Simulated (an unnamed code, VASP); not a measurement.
**Al3P3H2 (AlP(100) slab, H on both faces) in two plane-wave programs**

Aim: how closely do two programs agree when they are given the same cell, functional and k mesh? The cell is taken from a series of runs on this material, whose earlier steps may have relaxed, scaled, displaced or heated it; both programs get it as it stands.

Calculated with the unnamed code; plane waves, with VASP 6.6.1 beside it; LDA.

### Step 1. The structure

The cell holds 144 atoms: 54 Al, 54 P and 36 H. Cell: a = 11.589 Å, b = 11.589 Å, c = 26.755 Å, α = 90.0°, β = 90.0°, γ = 90.0°. It derives from AlP (zinc-blende). As first built, before any earlier steps moved the atoms or strained the cell (in the runner's words): zinc-blende AlP (a = 5.463 A), (100) slab of 12 atomic planes, 3 x 3 surface cells, H on the broken bonds of both faces; displaced by a Gaussian of 0.02 A. Vacuum lies along c.

### Step 2. VASP: single point, LDA

With cell and atoms fixed, the geometry can't cause a difference; cores, projectors, grids and the points listed under the comparison can.

Lines of VASP's logs that name or quote its potential files are left out.

The input, INCAR:

```
SYSTEM = Al3P3H2
PREC = Accurate
ENCUT = 400
EDIFF = 1E-06
NELM = 120
ISMEAR = 0
SIGMA = 0.025
LREAL = Auto
ALGO = Normal
GGA = PW92
NBANDS = 334
LORBIT = 11
LWAVE = .FALSE.
LCHARG = .FALSE.
ISIF = 2
LASPH = .TRUE.
GGA_COMPAT = .FALSE.
```

The input, POSCAR:

```
Al3P3H2
1.0
   11.5887700000      0.0000000000      0.0000000000
    0.0000000000     11.5887700000      0.0000000000
    0.0000000000      0.0000000000     26.7553000000
Al P H
54 54 36
Direct
    0.2654200000      0.1678100000      0.2676800000
    0.1008300000      0.3366900000      0.3707300000
    0.2667500000      0.1684600000      0.4717400000
    0.1000800000      0.3333800000      0.5753900000
    0.2659200000      0.1666100000      0.6759800000
    0.1017500000      0.0006300000      0.7804200000
    0.2670100000      0.5019000000      0.2683900000
    0.1015500000      0.6668100000      0.3693100000
    0.2674700000      0.4989200000      0.4725600000
    0.1017200000      0.6655400000      0.5754900000
    0.2667900000      0.5003600000      0.6769900000
    0.1010400000      0.3335500000      0.7802700000
    0.2673600000      0.8350900000      0.2678100000
    0.1003100000      0.0020300000      0.3703600000
    0.2650900000      0.8333900000      0.4723600000
    0.0999800000      0.9973900000      0.5745500000
    0.2650500000      0.8358500000      0.6766400000
    0.1007700000      0.6688100000      0.7790400000
    0.5997700000      0.1657700000      0.2696600000
    0.4337200000      0.3324100000      0.3717500000
    0.6010600000      0.1681000000      0.4724800000
    0.4339800000      0.3334800000      0.5745200000
    0.5993400000      0.1650900000      0.6775100000
    0.4369100000      0.9982100000      0.7794100000
    0.6021600000      0.5003300000      0.2693500000
    0.4324700000      0.6637600000      0.3705500000
    0.5981900000      0.5009600000      0.4733800000
    0.4323300000      0.6660400000      0.5737300000
    0.6014700000      0.5024700000      0.6764300000
    0.4336800000      0.3328000000      0.7787300000
[... 108 atom lines left out ...]
    0.6558000000      0.3336500000      0.8118200000
    0.8813500000      0.3366600000      0.8145700000
    0.8338900000      0.0000200000      0.1866800000
    0.0326900000      0.0005500000      0.1868600000
    0.8788700000      0.6682300000      0.8140100000
    0.6574000000      0.6661600000      0.8134100000
```

The input, KPOINTS:

```
Automatic mesh
0
Gamma
1 1 1
0 0 0
```

The projector-augmented-wave data sets are Al, P and H (LDA family, release 64).

On the command line:

```console
> export OMP_NUM_THREADS=3
> mpirun -np 1 vasp_gam
```

Numbers of over 12 decimals in the logs are rounded to 6 here.

What it wrote:

```text
[banner, memory and clock lines left out]
running    1 mpi-ranks, on    1 nodes
[...]
Offloading initialized ...    1 GPUs detected
[...]
|                                                                             |
|               ----> ADVICE to this user running VASP <----                  |
|                                                                             |
|     You enforced a specific xc type in the INCAR file but a different       |
|     [... a line on the potential file left out ...]
|     I HOPE YOU KNOW WHAT YOU ARE DOING!                                     |
|                                                                             |

 LDA part: xc-table for (Slater(with rela. corr.)+PW92), standard interpolation
 POSCAR, INCAR and KPOINTS ok, starting setup
[...]
entering main loop
       N       E                     dE             d eps       ncg     rms          rms(c)
DAV:   1     0.259449600100E+04    0.25945E+04   -0.16276E+05   676   0.955E+02
DAV:   2    -0.363491024379E+03   -0.29580E+04   -0.27785E+04   992   0.197E+02
DAV:   3    -0.728436083954E+03   -0.36495E+03   -0.35964E+03   808   0.712E+01
DAV:   4    -0.747512906870E+03   -0.19077E+02   -0.19000E+02   872   0.179E+01
[...]
DAV:  45    -0.705739847846E+03   -0.22390E-05   -0.29851E-07   512   0.473E-04    0.682E-03
DAV:  46    -0.705739849317E+03   -0.14708E-05   -0.55744E-07   552   0.879E-04    0.485E-03
DAV:  47    -0.705739849442E+03   -0.12501E-06   -0.17486E-07   544   0.393E-04
   1 F= -.70573985E+03 E0= -.70571309E+03  d E =-.535110E-01
```

From OUTCAR (step 2):

```text
  FREE ENERGIE OF THE ION-ELECTRON SYSTEM (eV)
  ---------------------------------------------------
  free  energy   TOTEN  =      -705.7398494422 eV

  energy  without entropy=     -705.6863384153  energy(sigma->0) =     -705.71309393
```

### Step 3. The unnamed code: single point, LDA

The unnamed code runs on its default PAW (the set named soft_2) files.

The same cell, functional (in two slightly different forms), mesh and smearing now go to the unnamed code, which takes its cutoff from its data sets.

The input, input.yaml:

```yaml
crystal:
  lattice:
    - [11.58877, 0.0, 0.0]
    - [0.0, 11.58877, 0.0]
    - [0.0, 0.0, 26.7553]
  atoms:
    - { symbol: Al, position: [0.26542, 0.16781, 0.26768] }
    - { symbol: P, position: [0.26796, 0.33433, 0.21926] }
    - { symbol: Al, position: [0.10083, 0.33669, 0.37073] }
    - { symbol: P, position: [0.10318, 0.16805, 0.31969] }
    - { symbol: Al, position: [0.26675, 0.16846, 0.47174] }
    - { symbol: P, position: [0.26358, 0.33514, 0.42189] }
    - { symbol: Al, position: [0.10008, 0.33338, 0.57539] }
    - { symbol: P, position: [0.09837, 0.16726, 0.52342] }
    - { symbol: Al, position: [0.26592, 0.16661, 0.67598] }
    - { symbol: P, position: [0.26851, 0.33673, 0.62595] }
    - { symbol: Al, position: [0.10175, 0.00063, 0.78042] }
    - { symbol: P, position: [0.10453, 0.17098, 0.72821] }
    - { symbol: Al, position: [0.26701, 0.5019, 0.26839] }
    - { symbol: P, position: [0.26378, 0.66698, 0.21675] }
    - { symbol: Al, position: [0.10155, 0.66681, 0.36931] }
    - { symbol: P, position: [0.10161, 0.50262, 0.32034] }
    - { symbol: Al, position: [0.26747, 0.49892, 0.47256] }
    - { symbol: P, position: [0.26664, 0.66512, 0.42037] }
    - { symbol: Al, position: [0.10172, 0.66554, 0.57549] }
    - { symbol: P, position: [0.10191, 0.50246, 0.52369] }
    - { symbol: Al, position: [0.26679, 0.50036, 0.67699] }
    - { symbol: P, position: [0.26701, 0.66792, 0.62682] }
    - { symbol: Al, position: [0.10104, 0.33355, 0.78027] }
    - { symbol: P, position: [0.09711, 0.50277, 0.72702] }
    - { symbol: Al, position: [0.26736, 0.83509, 0.26781] }
    - { symbol: P, position: [0.26953, 0.99923, 0.21774] }
    - { symbol: Al, position: [0.10031, 0.00203, 0.37036] }
    - { symbol: P, position: [0.10022, 0.83024, 0.32017] }
    - { symbol: Al, position: [0.26509, 0.83339, 0.47236] }
    - { symbol: P, position: [0.26338, 0.00248, 0.42162] }
[... 108 atom lines left out ...]
    - { symbol: H, position: [0.6558, 0.33365, 0.81182] }
    - { symbol: H, position: [0.88135, 0.33666, 0.81457] }
    - { symbol: H, position: [0.83389, 2.0e-05, 0.18668] }
    - { symbol: H, position: [0.03269, 0.00055, 0.18686] }
    - { symbol: H, position: [0.87887, 0.66823, 0.81401] }
    - { symbol: H, position: [0.6574, 0.66616, 0.81341] }
kpoints:
  mp_grid: { grid: [1, 1, 1] }
hamiltonian:
  xc: lda
scf:
  occupations: { method: gaussian, width: 0.025 }
output:
  forces: true
```

On the command line:

```console
> dft run input.yaml --threads 4 --pin off --max-ram 15872MiB --backend cpu --events-out ev --progress --plain --runs-dir out
```

What it wrote:

```text
Engine: dft, x86_64-unknown-linux-gnu
Pseudopotentials: kind: paw
Pseudopotential: Al, paw, valence charge 3, recommended cutoff 420 eV (normal), Al.paw
Pseudopotential: P, paw, valence charge 5, recommended cutoff 420 eV (normal), P.paw
Pseudopotential: H, paw, valence charge 1, recommended cutoff 420 eV (normal), H.paw
Functional definition: SPW92
  exchange = slater_x
  correlation = pw_c
Crystal: 144 atoms, lattice volume = 3593.226 Å³
Basis set: ecut = 420 eV, 70409 PW (Γ)
Bands: 378, of which v1, the nominal top of the filled ones, is band 234 counted from 1 (233 counted from 0)
Symmetry: 1 space group operations
Space group: P1 (ITA 1), of the structure as read, at distance tolerance 1.5e-4 Å
k-points: 1
Non-local potential: Al, projectors of the file, l = 0: 2, l = 1: 2, l = 2: 1
Non-local potential: P, projectors of the file, l = 0: 2, l = 1: 2, l = 2: 2
Non-local potential: H, projectors of the file, l = 0: 2, l = 1: 1
PAW form: soft (Blöchl's): semilocal exchange-correlation on the pseudo side does not see the compensation charge
PAW frozen core: Al, regenerated for the run's functional, and the local potential with it (the file was generated under x = pbe(κ = 0.804, μ = 0.219515), c = pbe(β = 0.066725))
PAW frozen core: P, regenerated for the run's functional, and the local potential with it (the file was generated under x = pbe(κ = 0.804, μ = 0.219515), c = pbe(β = 0.066725))
PAW one-centre angular grid: Al, 110 points (default); XC on 64 Gauss nodes
PAW one-centre angular grid: P, 110 points (default); XC on 64 Gauss nodes
PAW one-centre angular grid: H, 110 points (default); XC on 64 Gauss nodes
Initial density: superposition of atomic densities (neutral atoms: chi_scale 0, normalization atom), corrected by the library's trained network
Initial wavefunctions: pseudopotential atomic-orbital guess
Functional: x = slater, c = lda
SCF iter   1: F=—  HF=-67491.343356 eV  |F-HF|=—  |Δ(HF+E_count)|=         —  Δρ=7.29e-3  dr2=6.95e1  ethr=1.77e-3  ⟨swp⟩=10.0  Hψ=2471  notcnv=0  defer=47
preconditioner: auto → Resta (q_TF=auto, 1.942 Å⁻¹)  ε∞=3.4  [insulator: Δε(μ)=0.188 eV  Ē_g=8.592 eV  σ=0.025 eV  W_gap=1.00  n_scr=428 (ndim 8)  ℏωp=13.4 eV  f_vac=0.292  D(μ)=0.00/eV (n_scr^D=0)  ε∞_Penn≈3.4  vacuum switching on, ρ_ref=5.4e-3 e/Å³]
SCF iter   2: F=—  HF=-67527.160983 eV  |F-HF|=—  |Δ(HF+E_count)|=    3.58e1  Δρ=3.60e-2  dr2=2.65e3  ethr=1.77e-3  ⟨swp⟩=3.0  Hψ=520  notcnv=0  defer=133  recentre
preconditioner: auto → LDOS  [insulator: Δε(μ)=0.025 eV  Ē_g=8.473 eV  σ=0.025 eV  W_gap=0.51  n_scr=428 (ndim 8)  ℏωp=13.4 eV  f_vac=0.292  D(μ)=84.22/eV (n_scr^D=532)  ε∞_Penn≈3.5  β→1.0]
SCF iter   3: F=—  HF=-67490.135198 eV  |F-HF|=—  |Δ(HF+E_count)|=    3.70e1  Δρ=4.37e-3  dr2=1.98e1  ethr=1.77e-3  ⟨swp⟩=2.0  Hψ=534  notcnv=0  defer=52
SCF iter   4: F=—  HF=-67489.129535 eV  |F-HF|=—  |Δ(HF+E_count)|=    1.01e0  Δρ=3.28e-3  dr2=1.49e1  ethr=1.77e-3  ⟨swp⟩=1.0  Hψ=312  notcnv=0  defer=2
automatic band count: iteration 4 solves 271 bands in place of 378: the levels show a gap, and the empty bands left out lie too high to hold charge; the band table lists the bands solved (type scf.n_extra_bands for more)
SCF iter   5: F=—  HF=-67489.352905 eV  |F-HF|=—  |Δ(HF+E_count)|=   2.23e-1  Δρ=7.45e-3  dr2=1.79e1  ethr=1.77e-3  ⟨swp⟩=1.0  Hψ=244  notcnv=0  defer=2
SCF iter   6: F=—  HF=-67488.762286 eV  |F-HF|=—  |Δ(HF+E_count)|=   5.91e-1  Δρ=5.77e-3  dr2=1.58e1  ethr=1.77e-3  ⟨swp⟩=4.0  Hψ=618  notcnv=0  defer=126
automatic band count: iteration 6 solves 378 bands in place of 271: the levels no longer show a gap clear of their residuals, so the SCF keeps every band
SCF iter   7: F=—  HF=-67489.129215 eV  |F-HF|=—  |Δ(HF+E_count)|=   3.67e-1  Δρ=5.35e-3  dr2=1.42e1  ethr=1.77e-3  ⟨swp⟩=1.0  Hψ=435  notcnv=0  defer=125
SCF iter   8: F=—  HF=-67488.971131 eV  |F-HF|=—  |Δ(HF+E_count)|=   1.58e-1  Δρ=4.31e-3  dr2=1.26e1  ethr=1.77e-3  ⟨swp⟩=1.0  Hψ=252  notcnv=0  defer=125
SCF iter   9: F=—  HF=-67488.706780 eV  |F-HF|=—  |Δ(HF+E_count)|=   2.64e-1  Δρ=3.63e-3  dr2=1.03e1  ethr=1.77e-3  ⟨swp⟩=2.0  Hψ=253  notcnv=0  defer=125
SCF iter  10: F=—  HF=-67488.637162 eV  |F-HF|=—  |Δ(HF+E_count)|=   6.96e-2  Δρ=1.84e-3  dr2=1.07e0  ethr=1.77e-3  ⟨swp⟩=2.0  Hψ=439  notcnv=0  defer=126
SCF iter  11: F=—  HF=-67488.615732 eV  |F-HF|=—  |Δ(HF+E_count)|=   2.14e-2  Δρ=1.66e-3  dr2=1.25e0  ethr=2.29e-4  ⟨swp⟩=2.0  Hψ=267  notcnv=0  defer=126
SCF iter  12: F=—  HF=-67488.660304 eV  |F-HF|=—  |Δ(HF+E_count)|=   4.46e-2  Δρ=3.51e-3  dr2=9.55e0  ethr=2.29e-4  ⟨swp⟩=1.0  Hψ=252  notcnv=0  defer=126  recentre
SCF iter  13: F=—  HF=-67488.608434 eV  |F-HF|=—  |Δ(HF+E_count)|=   5.19e-2  Δρ=1.56e-3  dr2=1.65e0  ethr=2.29e-4  ⟨swp⟩=1.0  Hψ=252  notcnv=0  defer=126
[...]
SCF 1 converged in 37 iterations: F = -67488.592005 eV  dr2 = 8.91e-8
  greatest PAW one-centre occupation: 0.777 electrons in one spin orbital (limit 2), on the P atom at site 49 (counted from 0), in its partial waves of l = 0
SCF converged after 37 iterations
Free energy (F): -67488.592005 eV
Harris-Foulkes:  -67488.592005 eV  (|F-HF|=3.37e-8)
Internal energy: -67488.539454 eV  (E = F + TS)
E sigma→0 (E₀):  -67488.565730 eV
Entropy (-TS):   -0.052551 eV (-0.365 meV/atom)
Fermi energy:    3.031162 eV
--- Per-component energies (eV) ---
  E_band       = -1532.584615
  E_kinetic    = 5576.932676
  E_local      = -80703.647343  (includes V_loc(G=0)·N_el)
  E_nonlocal   = 2574.510978
  E_hartree    = 38497.896352
  E_xc         = -5743.463122
  E_vxc        = -5279.920466  (∫ρ·V_xc dr)
  E_paw        = -53131.063120  (= ΣΔE_a)
  E_vpaw       = -696.201735  (= ΣTr[D̂ρ^β])
  E_aug_tail   = -0.041653  (compensation charges beyond the density's cutoff)
  E_ewald      = 25430.990105
  E_core_change = 9.345673  (= ΣΔE_core)
  E_smearing   = -0.052551  (= −TS)
  E_closure    = 0.000000  (closes the sum)
  Σ components = -67488.592005   (vs F -67488.592005, Δ=0.00e0)
--- Forces (eV/Å), atoms counted from 1 ---
  atom   1  Al     0.47969336    -0.23599227     0.72210762
  atom   2  P     -0.42158663     0.08354704     0.46400906
  atom   3  Al    -0.32918739    -0.18490722     0.27151042
  atom   4  P     -0.44918616     0.11372058    -0.63769005
  atom   5  Al    -0.14642898    -0.06577381     0.49381371
  atom   6  P      0.43195742    -0.11690750    -0.47188712
  atom   7  Al     0.17138723     0.12709709    -0.07385539
  atom   8  P      0.27427542    -0.10130315    -0.06595873
  atom   9  Al     0.14501339     0.02578457    -0.02644329
  atom  10  P     -0.12009708    -0.43323348    -0.32375909
  atom  11  Al    -0.56507538     0.16737288    -1.56301710
  atom  12  P     -0.56461821    -0.48637957    -0.07598146
  atom  13  Al    -0.03953616     0.04432141     0.63649828
  atom  14  P      1.16643555     0.11329000     1.76733554
  atom  15  Al    -0.31060010    -0.04475088     0.89240775
  atom  16  P      0.05103934    -0.30175503    -0.93645481
  atom  17  Al    -0.16764318     0.26926186     0.17451773
  atom  18  P     -0.03255361     0.15352749    -0.01985813
  atom  19  Al    -0.21345796     0.18886447     0.20449460
  atom  20  P     -0.19280752    -0.30938918    -0.19395821
  atom  21  Al    -0.14545164     0.15878323     0.22640735
  atom  22  P      0.13394532    -0.02279291    -0.36121766
  atom  23  Al     0.30619595     0.36783680    -1.56372294
  atom  24  P      0.47318511    -0.26481240     0.29273922
[...]
atom 137  H      0.11714104     0.03323474    -0.48471037
  atom 138  H     -0.61375726    -0.02490125    -0.76904181
  atom 139  H     -0.67008919    -0.01684528     0.73429531
  atom 140  H     -0.16465028    -0.03256913     0.05808561
  atom 141  H      0.03642361    -0.01400283    -0.12183239
  atom 142  H      0.12011865     0.00077604    -0.24842198
  atom 143  H      0.07526650     0.02051080     0.14367009
  atom 144  H     -0.48488549     0.00676871     0.60874934
  max |Σ_I F_I| component: 2.67e-4 eV/Å
```

Run time: 49 s. Hardware: 4 threads of Intel Xeon Platinum 8375C at 2.90GHz (Ice Lake), shared host; peak memory 3.6 GiB.

### Step 4. Differences

Known differences besides the potentials themselves: the two LDA forms differ slightly; the cutoff is 420 eV in the unnamed code and 400 eV in VASP (PREC = Accurate, projectors in real space); VASP's log shows a relativistic correction to its local exchange, the unnamed code's none. Total energies have different zeros and are not compared.

Forces on 10 of the 144 atoms, those with the largest forces and the largest differences (eV/Å; atoms numbered as in POSCAR):

| atom | unnamed code x, y, z | VASP x, y, z |
| --- | --- | --- |
| Al6 | -0.565, 0.167, -1.563 | -0.567, 0.167, -1.586 |
| Al12 | 0.306, 0.368, -1.564 | 0.307, 0.368, -1.584 |
| Al18 | -0.419, -0.144, -1.552 | -0.420, -0.143, -1.572 |
| Al36 | -0.925, 0.069, -1.006 | -0.930, 0.069, -1.027 |
| P61 | 1.166, 0.113, 1.767 | 1.161, 0.112, 1.744 |
| P97 | 0.639, -0.302, 1.886 | 0.637, -0.301, 1.857 |
| H110 | 0.118, -0.021, -0.306 | 0.088, -0.021, -0.298 |
| H114 | -0.934, -0.017, -1.163 | -0.909, -0.017, -1.151 |
| H117 | 0.222, 0.011, -0.456 | 0.192, 0.011, -0.452 |
| H138 | -0.614, -0.025, -0.769 | -0.587, -0.025, -0.755 |

The forces differ by 8.1 meV/Å r.m.s., which is 2.0 % of the r.m.s. force of 0.411 eV/Å (both taken over all components). Where the cell holds vacuum, a pressure given here is an average over it and none of the material.

### Step 5. Outcome

| Quantity | Value |
| --- | --- |
| r.m.s. force difference (single point, LDA) | 2.0 % of the r.m.s. force |

In words: The r.m.s. force difference is 2.0 % of the r.m.s. force (single point, LDA), within the 3 % picked in this series as the mark of a large difference. Such differences can come from data sets, numerical settings and the points named under the comparisons, not from the functional's error against experiment.

[Lines on the potential files, build, host, timing and source positions are cut from VASP's logs without a mark.]

[Logs are printed without paths, hosts, clocks, repeated set-up lines and the standing remarks that a program may print on its own settings, such as how far it seeks lower states.]

[Hosts, paths, dates, database ids (printed as entryN), source tags and the programs' standing remarks are cut or masked in the printed files.]

[VASP runs that did not converge can be left out without a line of their own.]
